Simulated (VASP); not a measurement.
Output of a VASP run:

### OSZICAR
```
       N       E                     dE             d eps       ncg     rms          rms(c)
DAV:   1     0.155220718666E+02    0.15522E+02   -0.26889E+03   328   0.532E+02
DAV:   2    -0.792954315647E+01   -0.23452E+02   -0.23261E+02   424   0.885E+01
DAV:   3    -0.866058976306E+01   -0.73105E+00   -0.72678E+00   368   0.205E+01
DAV:   4    -0.866321518169E+01   -0.26254E-02   -0.26251E-02   496   0.146E+00
DAV:   5    -0.866321639039E+01   -0.12087E-05   -0.12087E-05   392   0.299E-02    0.232E+00
DAV:   6    -0.868323031640E+01   -0.20014E-01   -0.47328E-02   360   0.133E+00    0.141E+00
DAV:   7    -0.866064013178E+01    0.22590E-01   -0.28972E-01   400   0.256E+00    0.408E-01
DAV:   8    -0.866654314975E+01   -0.59030E-02   -0.90015E-03   376   0.634E-01    0.556E-01
DAV:   9    -0.865621109834E+01    0.10332E-01   -0.19372E-02   320   0.612E-01    0.348E-01
DAV:  10    -0.865379308276E+01    0.24180E-02   -0.13680E-02   344   0.550E-01    0.103E-01
DAV:  11    -0.865380473863E+01   -0.11656E-04   -0.65644E-05   392   0.676E-02    0.550E-02
DAV:  12    -0.865380745498E+01   -0.27164E-05   -0.90623E-06   384   0.203E-02    0.728E-03
DAV:  13    -0.865380739436E+01    0.60616E-07   -0.22282E-06   288   0.798E-03
   1 F= -.86538074E+01 E0= -.86531922E+01  d E =-.123034E-02
```

File OUTCAR:
```
------------------------ aborting loop because EDIFF is reached ----------------------------------------
  FORCE on cell =-STRESS in cart. coord.  units (eV):
  Direction    XX          YY          ZZ          XY          YZ          ZX
  --------------------------------------------------------------------------------------
  Total       -4.2004743     -4.2004743     -4.2004743     -0.0000000      0.0000000      0.0000000
  in kB     -155.8441347   -155.8441347   -155.8441347     -0.0000000      0.0000000      0.0000000
  external PRESSURE =    -155.8441347 kB  Pullay stress =       0.0000000 kB
  volume of cell :       43.18
      direct lattice vectors                 reciprocal lattice vectors
     0.000000000  2.784600000  2.784600000    -0.179559003  0.179559003  0.179559003
     2.784600000  0.000000000  2.784600000     0.179559003 -0.179559003  0.179559003
     2.784600000  2.784600000  0.000000000     0.179559003  0.179559003 -0.179559003
 POSITION                                       TOTAL-FORCE (eV/Angst)
 -----------------------------------------------------------------------------------
      0.00000      0.00000      0.00000         0.000000      0.000000      0.000000
      2.78460      2.78460      2.78460        -0.000000     -0.000000      0.000000
 -----------------------------------------------------------------------------------
    total drift:                                0.000000      0.000000      0.000000
  FREE ENERGIE OF THE ION-ELECTRON SYSTEM (eV)
  ---------------------------------------------------
  free  energy   TOTEN  =        -8.6538073944 eV

  energy  without entropy=       -8.6525770590  energy(sigma->0) =       -8.65319223
```
(Selected blocks of OUTCAR.)

File POSCAR:
```
MgSe
1
    0.0000000000     2.7846000000     2.7846000000
    2.7846000000     0.0000000000     2.7846000000
    2.7846000000     2.7846000000     0.0000000000
Mg Se
1 1
Direct
  0.0000000000   0.0000000000   0.0000000000
  0.5000000000   0.5000000000   0.5000000000
```

### Question
Reconstruct the remaining input files.

### Answer
Several could match; the one computed here: the input of the run itself, PBE GGA, plane waves, VASP's PBE PAW potentials (set 64).

KPOINTS:
```
Automatic mesh
0
Gamma
  7 7 7
```

### INCAR
```
! general
SYSTEM =MgSe
PREC   =Accurate
ENCUT  =400   ! plane-wave cut-off (eV)
LREAL  =.FALSE.
LASPH  =.TRUE.   ! aspherical one-centre terms
NELECT =7.5

! electronic loop
EDIFF  =1E-6   ! SCF stop (eV)
NELM   =100
ALGO   =Normal
LMAXMIX=4

! smearing
ISMEAR =0
SIGMA  =0.05

! functional
GGA    =PE   ! PBE

! ions
ISIF   =2

! output
LWAVE  =.FALSE.
LCHARG =.FALSE.
```

POTCAR, in this order: Mg Se (PBE.64 set). Program: vasp_std.

The cell is charged, with a uniform compensating background.

The compound is MgSe in the rock salt structure. The cell was not relaxed at this level. The run is one of a series of settings (NELECT = 7.5 against the base run), some of them coarse on purpose.
